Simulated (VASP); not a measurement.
# Hf₇O₁₆: nudged elastic band

Hf₇O₁₆, defect, 23 atoms in the cell. PBE, nudged elastic band; PAW potentials Hf_pv, O (PBE set).

Path: a Hf atom hops into a neighbouring Hf vacancy; Moving images: 1; Charge of the cell: -4.

## Input

INCAR.step1:
```
PREC     = Normal         # precision mode
ENCUT    = 400            # plane-wave cutoff, eV
EDIFF    = 1E-6           # SCF threshold, eV
ISMEAR   = 0              # smearing method
SIGMA    = 0.05           # smearing width, eV
LREAL    = False          # projectors in reciprocal space
LASPH    = True           # aspherical terms in the spheres
NELM     = 100            # most SCF steps
ALGO     = Normal         # electronic algorithm
LWAVE    = False          # write WAVECAR
LCHARG   = False          # write CHGCAR
ISYM     = 0            
NELECT   = 170.0        
IBRION   = 2              # ionic algorithm
NSW      = 100            # ionic steps
ISIF     = 2              # what is computed and relaxed
EDIFFG   = -0.02          # ionic threshold
POTIM    = 0.5            # step
KPAR     = 8             
```

INCAR.step3, as INCAR.step1 but for:
```
- IBRION = 2
- ISIF = 2
- EDIFFG = -0.02
- POTIM = 0.5
+ IBRION = 1
+ POTIM = 0.3
+ EDIFFG = -0.05
+ SPRING = -5
+ IMAGES = 1
```

KPOINTS:
```
k-points
0
Gamma
  3 3 3
```

00/POSCAR:
```
Hf7O16
1.0
    0.0000000000      5.0047636900      5.0326850500
    5.2194633600      0.0000000000      5.0326850500
    5.2194633600      5.0047636900      0.0000000000
Hf O
7 16
Direct
    0.7676338188      0.9886846328      0.9756802917
    0.2135854049      0.0379201668      0.5058829969
    0.7181845966      0.5261392384      0.0168764332
    0.2836129182      0.4653840478      0.9847025431
    0.7730152307      0.9738993564      0.5021533054
    0.2357578150      0.9903353654      0.0406862726
    0.7480799576      0.5128784727      0.5322771032
    0.6208003028      0.2829410472      0.3236952000
    0.0652916907      0.7711346543      0.8369468756
    0.1600587072      0.1148475506      0.7609655186
    0.7142017647      0.6649023668      0.2112275004
    0.4086809948      0.0970127372      0.1374004640
    0.8710155999      0.6110056720      0.6598571106
    0.6648499582      0.3325704541      0.9175799675
    0.1211946440      0.8962012408      0.3942026864
    0.3606297415      0.6568777392      0.0577102473
    0.8387878484      0.1553304194      0.6194355271
    0.0997046992      0.3826186039      0.3428341389
    0.5954868326      0.9073140981      0.8538530978
    0.4370928586      0.4799125135      0.6655839893
    0.9172984612      0.9240765173      0.1875352541
    0.0483548441      0.3314721404      0.0217679132
    0.5351977252      0.8605841998      0.5201083283
```

01/POSCAR:
```
Hf7O16
1.0
    0.0000000000      5.0047636900      5.0326850500
    5.2194633600      0.0000000000      5.0326850500
    5.2194633600      5.0047636900      0.0000000000
Hf O
7 16
Direct
    0.7601893530      0.9822671625      0.9693492634
    0.2598137313      0.2454651517      0.4807378581
    0.7250797472      0.5173057336      0.0113851296
    0.2763082950      0.4551824130      0.9886475193
    0.7831654803      0.9590936933      0.4966961004
    0.2452146172      0.9751060972      0.0490378186
    0.7330057876      0.5052069609      0.5371737066
    0.6273679955      0.2771710016      0.3209552246
    0.0510078228      0.7480815444      0.8575419729
    0.1771457957      0.1176319565      0.7820191398
    0.6890412634      0.6563232121      0.2197987505
    0.4114971466      0.0908339961      0.1180996343
    0.8917753928      0.5873455146      0.6645652927
    0.6540342756      0.3380148215      0.9089011957
    0.1311449088      0.8582207723      0.3960934296
    0.3588090007      0.6391770154      0.0765849726
    0.8316695206      0.1463753102      0.6192564813
    0.0553042780      0.4321411898      0.3172505453
    0.6062864890      0.8813220164      0.8512381418
    0.4167674398      0.4667859758      0.6655855774
    0.9123920273      0.9415514719      0.1675196220
    0.0379788940      0.3129186798      0.0483528455
    0.5635171528      0.8305215445      0.5221725429
```

02/POSCAR:
```
Hf7O16
1.0
    0.0000000000      5.0047636900      5.0326850500
    5.2194633600      0.0000000000      5.0326850500
    5.2194633600      5.0047636900      0.0000000000
Hf O
7 16
Direct
    0.7559519082      0.9738459713      0.9634747565
    0.2597652616      0.4628131562      0.4753053708
    0.7305677045      0.5040330061      0.0127441729
    0.2653500852      0.4390051947      1.0111069974
    0.7917725801      0.9474314653      0.4885421754
    0.2476383017      0.9775441519      0.0275564234
    0.7322618689      0.4949995496      0.5360482603
    0.5888845472      0.2684751367      0.3365254777
    0.0344230513      0.7187028372      0.8865882422
    0.2260238205      0.1560019026      0.7185058040
    0.6719045330      0.6427639679      0.2303016671
    0.4101424033      0.0854870094      0.1053257961
    0.9135491499      0.5620952257      0.6688870554
    0.6416877751      0.3422620890      0.9044220084
    0.1404108292      0.8198003525      0.3904533059
    0.3552651712      0.6258363661      0.0940727012
    0.8237709596      0.1368869190      0.6187508005
    0.0737722097      0.4220542430      0.3445423911
    0.6121324007      0.8603303286      0.8460620399
    0.4001895238      0.4578755745      0.6699834436
    0.9144674330      0.9595535523      0.1408441603
    0.0274634238      0.2921327444      0.0773912236
    0.5811214735      0.8141124909      0.5215284913
```

POSCAR.step1:
```
Hf7O16
1.0
    0.0000000000      5.0047636900      5.0326850500
    5.2194633600      0.0000000000      5.0326850500
    5.2194633600      5.0047636900      0.0000000000
Hf O
7 16
Direct
    0.7534835850      0.9879567650      0.9790372350
    0.2204775850      0.0209627650      0.5120432350
    0.7204775850      0.5209627650      0.0120432350
    0.2709627650      0.4704775850      0.9965164150
    0.7709627650      0.9704775850      0.4965164150
    0.2379567650      0.0034835850      0.0295224150
    0.7379567650      0.5034835850      0.5295224150
    0.5878926050      0.2913746550      0.3407527950
    0.0878926050      0.7913746550      0.8407527950
    0.2200200550      0.1592472050      0.7086253450
    0.7200200550      0.6592472050      0.2086253450
    0.3991134600      0.0931789300      0.1407695900
    0.8991134600      0.5931789300      0.6407695900
    0.6330619800      0.3592304100      0.9068210700
    0.1330619800      0.8592304100      0.4068210700
    0.3431789300      0.6491134600      0.1169380200
    0.8431789300      0.1491134600      0.6169380200
    0.1092304100      0.3830619800      0.3508865400
    0.6092304100      0.8830619800      0.8508865400
    0.4092472050      0.4700200550      0.6621073950
    0.9092472050      0.9700200550      0.1621073950
    0.0413746550      0.3378926050      0.0299799450
    0.5413746550      0.8378926050      0.5299799450
```

POSCAR.step2:
```
Hf7O16
1.0
    0.0000000000      5.0047636900      5.0326850500
    5.2194633600      0.0000000000      5.0326850500
    5.2194633600      5.0047636900      0.0000000000
Hf O
7 16
Direct
    0.7534835850      0.9879567650      0.9790372350
    0.2534835850      0.4879567650      0.4790372350
    0.7204775850      0.5209627650      0.0120432350
    0.2709627650      0.4704775850      0.9965164150
    0.7709627650      0.9704775850      0.4965164150
    0.2379567650      0.0034835850      0.0295224150
    0.7379567650      0.5034835850      0.5295224150
    0.5878926050      0.2913746550      0.3407527950
    0.0878926050      0.7913746550      0.8407527950
    0.2200200550      0.1592472050      0.7086253450
    0.7200200550      0.6592472050      0.2086253450
    0.3991134600      0.0931789300      0.1407695900
    0.8991134600      0.5931789300      0.6407695900
    0.6330619800      0.3592304100      0.9068210700
    0.1330619800      0.8592304100      0.4068210700
    0.3431789300      0.6491134600      0.1169380200
    0.8431789300      0.1491134600      0.6169380200
    0.1092304100      0.3830619800      0.3508865400
    0.6092304100      0.8830619800      0.8508865400
    0.4092472050      0.4700200550      0.6621073950
    0.9092472050      0.9700200550      0.1621073950
    0.0413746550      0.3378926050      0.0299799450
    0.5413746550      0.8378926050      0.5299799450
```

Commands (each step's output is kept before the next begins):
```
cat potpaw_PBE.64/Hf_pv/POTCAR potpaw_PBE.64/O/POTCAR > POTCAR
cp INCAR.step1 INCAR
cp POSCAR.step1 POSCAR
mpirun -np 8 vasp_std > vasp.out
cp POSCAR.step2 POSCAR
mpirun -np 8 vasp_std > vasp.out
# 00 and 02 hold the relaxed ends, the second shifted as a whole so that the mean position stays; the images between are interpolated (pair-distance (IDPP))
cp INCAR.step3 INCAR
mpirun -np 8 vasp_std > vasp.out
```

## Result

- Barrier (eV): 2.841
- Barrier of the reverse step (eV): 2.841
- Energy of the second end over the first (eV): 0.000
- Top of the path (share of its length): 0.58
- Length of the path (Å): 4.05
- Steps of the band: 18
- Ionic steps, all stages: 78
- Electronic steps, all stages: 594

Energy along the relaxed band:

| Image | Distance along the path (Å) | Energy above the first end (eV) | Slope along the path (eV/Å) | Largest force across the path (eV/Å) |
|---|---|---|---|---|
| 0 | 0.000 | 0.000 | relaxed end |  |
| 1 | 2.026 | 2.528 | 2.124 | 0.038 |
| 2 | 4.051 | 0.000 | relaxed end |  |

The cell is HfO2 (24 atoms) with one Hf atom missing.

No image sits on the top: the highest one reads 2.528 eV, and the cubic through energies and slopes puts the barrier at 2.841 eV.

The two ends have the same energy within 0.01 eV.

Limits: the cell holds 23 atoms, so the vacancy or interstitial meets its own images and the barrier isn't that of a lone defect; the cell is charged against a uniform background; the barrier compares two equally charged cells; a single image in the middle can't show two humps with a dip between them, and says nothing of the springs.

VASP 6.6.1 took 2097 s on 8 cores (Intel Xeon Platinum 8259CL @ 2.50GHz (Skylake/Cascade Lake)), a shared host.
